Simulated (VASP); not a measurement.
# SrY4 in VASP: notebook

Runs on SrY4. Level: PBE. Tasks: single point.

Everything below comes from runs of VASP 6.6.1. Logs are shortened: lines on timing, memory, paths and dates and some standing lists are left out, and cuts for length are marked.

### 1 The cell of the first run

The cell holds a disordered packing, 20 atoms: a = 8.885 Å, b = 9.605 Å, c = 8.895 Å, α = 86.75°, β = 90.58°, γ = 88.76°.

### 2 Single point, PBE

The input, INCAR:

```
SYSTEM = SrY4
PREC = Accurate ; ENCUT = 520
EDIFF = 1E-6 ; ISMEAR = -1
SIGMA = 0.1482 ; LREAL = Auto
LASPH = .True. ; NELM = 60
ALGO = Normal ; ISIF = 2
LWAVE = .False. ; LCHARG = .False.
GGA = PE ; ISYM = 0
NBANDS = 124
```

The input, KPOINTS:

```
Automatic mesh
0
Gamma
  1 1 1
  0.25 0.25 0.25
```

The input, POSCAR:

```
SrY4
1.0
    8.8840720000      0.1002130000     -0.0465070000
    0.1002130000      9.6010150000      0.2621380000
   -0.0465070000      0.2621380000      8.8911790000
Y Sr
16 4
Direct
    1.0307326459      0.9370827509      0.2082248355
    0.5873543993      0.5477180979      0.9321875495
    0.8803274475      0.3642559998      0.6982521721
    0.7456638023      0.1125474312      1.0330406831
    0.9334910640      0.6894188292      0.4722418698
    0.7993797385      0.1351656112      0.4336444819
    0.7397281935      0.8541097808      0.7365006271
    0.9658074054      0.6460591264      0.9739189997
    0.4577620358      0.2625239888      0.1243297009
    0.3500726245      0.5604949682      0.2587628477
    0.1561133505      0.3047581663      0.3811034136
    0.7144486997      0.8250725689      0.2109722448
    0.1079064469      0.2682027519     -0.0338648820
    0.0623811688      0.0452843868      0.6809486574
    0.5915690639      0.5647333029      0.5342803293
    0.7395276680      0.4396292656      0.2591785270
    0.3920436241      0.9168865036      0.4440564045
    0.2402423640      0.5774203687      0.7439629920
    0.4824575156      0.2601052295      0.6632814599
    0.3638672846      0.9399983173     -0.0087899370
```

Potentials or basis: VASP PAW PBE potentials, release 64 (Y_sv, Sr_sv).

Started as:

```
> cat potpaw_PBE.64/Y_sv/POTCAR potpaw_PBE.64/Sr_sv/POTCAR > POTCAR
> mpirun -np 1 vasp_std > vasp.out
```

OUTCAR:

```text
SYSTEM = SrY4
   PREC = Accurate
   ENCUT = 520
   EDIFF = 1E-6
   ISMEAR = -1
   LREAL = Auto
   LASPH = .True.
   NELM = 60
   ISIF = 2
   GGA = PE
   ISYM = 0

 ion  position               nearest neighbor table
   1  0.031  0.937  0.208-  12 3.03   4 3.33   5 3.38   6 3.49  20 3.55   8 3.63  17 3.81  13 3.82
                            11 4.10
   2  0.587  0.548  0.932-  16 3.30   9 3.38  18 3.49   8 3.53  15 3.53  10 3.61   7 3.63   3 3.81
                            19 3.88  12 3.92  20 4.28
   3  0.880  0.364  0.698-  13 3.19   6 3.39  15 3.44  14 3.45   5 3.66  19 3.71   2 3.81  11 3.81
                             8 3.84  18 3.86   4 3.94  16 4.11
   4  0.746  0.113  0.033-   9 3.05  12 3.12   1 3.33   6 3.61  13 3.62   7 3.72  16 3.82  20 3.83
                             3 3.94  19 4.18  14 4.30
   5  0.933  0.689  0.472-  12 3.22  15 3.33   7 3.37   1 3.38  16 3.60   3 3.66  18 3.72  14 4.16
                            11 4.28  17 4.67
   6  0.799  0.135  0.434-  14 3.26  16 3.26   3 3.39   1 3.49   4 3.61  11 3.62  19 3.71   7 3.75
                            12 3.75   9 4.19  17 4.22
   7  0.740  0.854  0.737-   5 3.37   8 3.43  14 3.46   2 3.63  15 3.66   4 3.72   6 3.75  17 4.03
                            20 4.15  12 4.22  19 4.49
   8  0.966  0.646  0.974-  18 3.28   7 3.43   2 3.53  12 3.57   1 3.63  16 3.76  13 3.82   3 3.84
                            10 4.27  20 4.58
   9  0.458  0.263  0.124-   4 3.05  10 3.29  16 3.31   2 3.38  13 3.40  20 3.49  11 3.57  19 4.11
                             6 4.19  17 4.30
  10  0.350  0.560  0.259-  11 3.18  15 3.24   9 3.29   2 3.61  16 3.63  17 3.91  12 4.17  20 4.24
                             8 4.27  18 4.45  19 4.61  18 4.67
  11  0.156  0.305  0.381-  10 3.18   9 3.57   6 3.62  14 3.66  13 3.75   3 3.81  19 3.82  16 4.01
                             1 4.10  17 4.24   5 4.28  18 4.34
  12  0.714  0.825  0.211-   1 3.03   4 3.12   5 3.22   8 3.57  17 3.67  16 3.70   6 3.75  20 3.77
                            15 3.88   2 3.92  10 4.17   7 4.22
  13  0.108  0.268  0.966-   3 3.19   9 3.40  14 3.44   4 3.62  18 3.69  11 3.75   1 3.82   8 3.82
                            20 3.84  19 4.30
  14  0.062  0.045  0.681-   6 3.26  13 3.44   3 3.45   7 3.46  11 3.66  17 3.85  20 3.90   5 4.16
                             4 4.30  19 4.30  18 4.73
  15  0.592  0.565  0.534-  16 3.08  10 3.24  19 3.25   5 3.33   3 3.44   2 3.53  18 3.66   7 3.66
                            17 3.83  12 3.88
  16  0.740  0.440  0.259-  15 3.08   6 3.26   2 3.30   9 3.31   5 3.60  10 3.63  12 3.70   8 3.76
                             4 3.82  11 4.01   3 4.11  19 4.55
  17  0.392  0.917  0.444-  12 3.67   1 3.81  15 3.83  14 3.85  10 3.91  19 4.02  20 4.03   7 4.03
                             6 4.22  11 4.24   9 4.30  18 4.34   5 4.67  20 4.89
  18  0.240  0.577  0.744-   8 3.28   2 3.49  15 3.66  13 3.69   5 3.72  19 3.80   3 3.86  11 4.34
                            17 4.34  20 4.38  10 4.45  10 4.67  14 4.73
  19  0.482  0.260  0.663-  15 3.25   3 3.71   6 3.71  18 3.80  11 3.82   2 3.88  17 4.02   9 4.11
                             4 4.18  20 4.27  14 4.30  13 4.30   7 4.49  16 4.55  10 4.61
  20  0.364  0.940  0.991-   9 3.49   1 3.55  12 3.77   4 3.83  13 3.84  14 3.90  17 4.03   7 4.15
[... 128 lines left out ...]
   IALGO  =     38    algorithm
   IMIX   =      4    mixing-type and parameters
     AMIX     =   0.40;   BMIX     =  1.00
     AMIX_MAG =   1.60;   BMIX_MAG =  1.00
  volume/ion in A,a.u.               =      37.88       255.65
  Fermi-wavevector in a.u.,A,eV,Ry     =   1.077460  2.036105 15.795286  1.160921
  Thomas-Fermi vector in A             =   2.213373
   LORBIT       =      0    0 simple, 1 ext, 2 COOP (PROOUT), +10 PAW based schemes
   GGA     = PE    functional components
   LHFCALC =     F    Hartree Fock is set to
   AEXX    =    0.0000 exact exchange contribution
   IVDW    =     0    specifies the selected vdW correction
   LEPSILON=     F    determine dielectric tensor
   LRPA    =     F    only Hartree local field effects (RPA)
 non-spin polarized calculation
  energy-cutoff  :      520.00
  volume of cell :      757.66
 maximum number of plane-waves:     20419
 NGX is ok and might be reduce to    70
   NGX = 33   NGY = 35   NGZ = 33

 number of electron     216.0000001 magnetization

 Free energy of the ion-electron system (eV)
  ---------------------------------------------------
  ext. energy  EPLUGINS =         0.00000000
  ---------------------------------------------------
  free energy    TOTEN  =      -103.65984483 eV

  energy without entropy =     -101.13679064  energy(sigma->0) =     -102.39831773

 E-fermi :   2.3774     XC(G=0):  -8.7542

 val. band max:        2.3490453463   @ k =   0.2500   0.2500   0.2500
 cond. band min:       2.4028063753   @ k =   0.2500   0.2500   0.2500
 fundamental gap:      0.0537610290
 Fermi energy:         2.3774415014

 k-point     1 :       0.2500    0.2500    0.2500
  band No.  band energies     occupation
      1     -40.7820      2.00000
      2     -40.7612      2.00000
      3     -40.7495      2.00000
      4     -40.6913      2.00000
      5     -40.5938      2.00000
      6     -40.5498      2.00000
[... 112 lines left out ...]
    119       3.0084      0.02793
    120       3.1101      0.01415
 [bands above 120 left out]

------------------------ aborting loop because EDIFF is reached ----------------------------------------

  FORCE on cell =-STRESS in cart. coord.  units (eV):
  Direction    XX          YY          ZZ          XY          YZ          ZX
  --------------------------------------------------------------------------------------
  -------------------------------------------------------------------------------------
  Total        9.5050962     -2.5355457     -6.0320591      0.7958620     -2.6561897      0.9261006
  in kB       20.0998468     -5.3617638    -12.7556272      1.6829607     -5.6168822      1.9583684
  external PRESSURE =       0.6608186 kB  Pullay stress =       0.0000000 kB

 VOLUME and BASIS-vectors are now :
 -----------------------------------------------------------------------------
  energy-cutoff  :      520.00
  volume of cell :      757.66
      direct lattice vectors                 reciprocal lattice vectors
     8.884072000  0.100213000 -0.046507000     0.112577710 -0.001192095  0.000624006
     0.100213000  9.601015000  0.262138000    -0.001192095  0.104252188 -0.003079895
    -0.046507000  0.262138000  8.891179000     0.000624006 -0.003079895  0.112565092

 POSITION                                       TOTAL-FORCE (eV/Angst)
 -----------------------------------------------------------------------------------
      0.35726      9.05461      2.09558         1.075081      0.730257     -0.016419
      5.22963      5.56187      8.40451         0.590190      0.405102     -0.018184
      7.82492      3.76849      6.26283        -0.202673      0.486450      0.018853
      6.63427      1.16396      0.28859         1.134498      0.891283     -1.016389
      8.34033      6.83646      4.33610         0.888289     -0.234447      0.094874
      7.09512      1.49151      3.85387        -0.373021     -0.841717     -0.613859
[... 12 lines left out ...]
      4.28141      2.71949      5.94310        -0.397751     -0.836242      0.328012
      3.28072      9.32124      9.04251         0.125088     -0.659482     -0.524351
 -----------------------------------------------------------------------------------
    total drift:                               -0.000505      0.001423      0.000978

  FREE ENERGIE OF THE ION-ELECTRON SYSTEM (eV)
  ---------------------------------------------------
  free  energy   TOTEN  =      -103.6598448306 eV

  energy  without entropy=     -101.1367906369  energy(sigma->0) =     -102.39831773
```

OSZICAR:

```text
N       E                     dE             d eps       ncg     rms          rms(c)
DAV:   1     0.156087707379E+04    0.15609E+04   -0.10478E+05   248   0.163E+03
DAV:   2     0.845028845140E+02   -0.14764E+04   -0.14439E+04   248   0.434E+02
DAV:   3    -0.747147179762E+02   -0.15922E+03   -0.15273E+03   368   0.863E+01
[... 19 lines left out ...]
DAV:  23    -0.103659839963E+03   -0.21275E-05   -0.21256E-05   160   0.780E-04    0.496E-04
DAV:  24    -0.103659841634E+03   -0.16712E-05   -0.16908E-05   160   0.533E-04    0.440E-04
DAV:  25    -0.103659842959E+03   -0.13249E-05   -0.13263E-05   160   0.417E-04    0.380E-04
DAV:  26    -0.103659844021E+03   -0.10615E-05   -0.10624E-05   160   0.334E-04    0.235E-04
DAV:  27    -0.103659844831E+03   -0.80989E-06   -0.82882E-06   152   0.266E-04
   1 F= -.10365984E+03 E0= -.10239832E+03  d E =-.252305E+01
```

Wall time 15 min (1 thread of Intel Xeon 8259CL, shared host); peak memory 0.72 GiB.

Results:

```yaml
Free_energy: -103.6598 eV
Pressure: 0.1 GPa
Largest_force: 1.921 eV/Å
```

Forces on the atoms (eV/Å):
```
Y    1.075  0.730 -0.016
Y    0.590  0.405 -0.018
Y   -0.203  0.486  0.019
Y    1.134  0.891 -1.016
Y    0.888 -0.234  0.095
Y   -0.373 -0.842 -0.614
Y   -0.572  0.243  0.246
Y   -0.167 -0.099  0.686
Y   -0.674  0.000  0.745
Y   -0.592  0.731 -0.724
Y   -0.819 -0.630  0.219
Y   -1.440 -1.265  0.125
Y    0.010  0.305  0.966
Y    0.119 -0.551  0.190
Y    0.116  0.911  0.380
Y    1.063  0.076 -0.556
Sr  -0.062  0.088  0.153
Sr   0.178  0.252 -0.684
Sr  -0.398 -0.836  0.328
Sr   0.125 -0.659 -0.524
```

Stress tensor (GPa, compression positive):
```
 2.01  0.17  0.20
 0.17 -0.54 -0.56
 0.20 -0.56 -1.28
```

Caveat: the k points lie up to 0.71 Å⁻¹ apart; the atoms stand as in a frame of molecular dynamics.

### 3 Single point, PBE

The input, INCAR:

```
ALGO     = Normal         # electronic algorithm
EDIFF    = 1E-6           # SCF threshold, eV
ENCUT    = 520            # plane-wave cutoff, eV
GGA      = PE             # functional
ISIF     = 2              # what is computed and relaxed
ISMEAR   = -1             # smearing method
ISYM     = 0            
LASPH    = T              # aspherical terms in the spheres
LCHARG   = T              # write CHGCAR
LELF     = T              # ELF
LREAL    = Auto         
LVHAR    = T            
LWAVE    = F              # write WAVECAR
NBANDS   = 124            # bands
NELM     = 100            # most SCF steps
PREC     = Accurate       # precision mode
SIGMA    = 0.0827         # smearing width, eV
```

KPOINTS is that of step 2.

The input, POSCAR:

```
SrY4
1.0
    8.8840720000      0.1002130000     -0.0465070000
    0.1002130000      9.6010150000      0.2621380000
   -0.0465070000      0.2621380000      8.8911790000
Y Sr
16 4
Direct
    0.0326563383      0.9479965438      0.2154909749
    0.5826002286      0.5290032113      0.9272448733
    0.8758090201      0.3377365215      0.6859178826
    0.7580457030      0.1120117261      0.0277514266
    0.9412620194      0.6762623929      0.4702482316
    0.7946470318      0.1310315975      0.4148948400
    0.7236798574      0.8645304482      0.7334841528
    0.9687477175      0.6319577522      0.9801288905
    0.4567315736      0.2715244660      0.1319041417
    0.3603562779      0.5809010195      0.2534016982
    0.1403001025      0.3034389031      0.3875273538
    0.7078273073      0.8300336161      0.2172989176
    0.0996644303      0.3049723909      0.9808453121
    0.0600300604      0.0320147975      0.6926414959
    0.6043065198      0.5664486692      0.5551025080
    0.7300941085      0.4468883259      0.2507288488
    0.3716914846      0.9101176478      0.4224854584
    0.2431748554      0.5789867837      0.7224703153
    0.4620735355      0.2578089549      0.6621877852
    0.3712286816      0.9380237103      0.9813470264
```

Potentials or basis: VASP PAW PBE potentials, release 64 (Y_sv, Sr_sv).

Started as:

```
> cat potpaw_PBE.64/Y_sv/POTCAR potpaw_PBE.64/Sr_sv/POTCAR > POTCAR
> mpirun -np 1 vasp_std > vasp.out
```

Run time: 11 min. Hardware: 1 thread of Intel Xeon 8259CL, shared host; peak memory 0.73 GiB.

It converged, with:

* Free energy: -103.2087 eV
* Pressure: -0.1 GPa
* Largest force: 1.704 eV/Å

Forces in eV/Å, atoms in the order of the input:
```
Y    0.924  0.258 -0.275
Y    0.760  0.644 -0.209
Y   -0.093  0.706  0.510
Y    0.634  1.182 -1.050
Y    0.588 -0.060  0.033
Y   -0.519 -0.600 -0.087
Y   -0.198 -0.154  0.102
Y   -0.438  0.762  0.408
Y   -0.819 -0.682  0.754
Y   -0.874 -0.082 -0.488
Y   -0.397 -0.205 -0.155
Y   -0.985 -1.222  0.194
Y    0.244 -0.658  0.684
Y   -0.083 -0.261  0.026
Y   -0.105  0.724 -0.306
Y    1.395  0.067 -0.193
Sr   0.213  0.379  0.661
Sr  -0.070  0.428 -0.343
Sr  -0.100 -0.874  0.142
Sr  -0.077 -0.353 -0.406
```

Stress tensor (GPa, compression positive):
```
 1.51  0.14  0.40
 0.14 -0.68 -0.48
 0.40 -0.48 -1.25
```

Levels at points of the mesh, in eV from the Fermi level:
| k point | band 104 | band 105 | band 106 | band 107 | band 108 | band 109 | band 110 | band 111 | band 112 | band 113 |
| --- | --- | --- | --- | --- | --- | --- | --- | --- | --- | --- |
| (0.25, 0.25, 0.25) | -0.23 | -0.21 | -0.09 | -0.06 | -0.03 | 0.03 | 0.07 | 0.10 | 0.17 | 0.22 |

Caveat: the k points lie up to 0.71 Å⁻¹ apart; the atoms stand as in a frame of molecular dynamics.
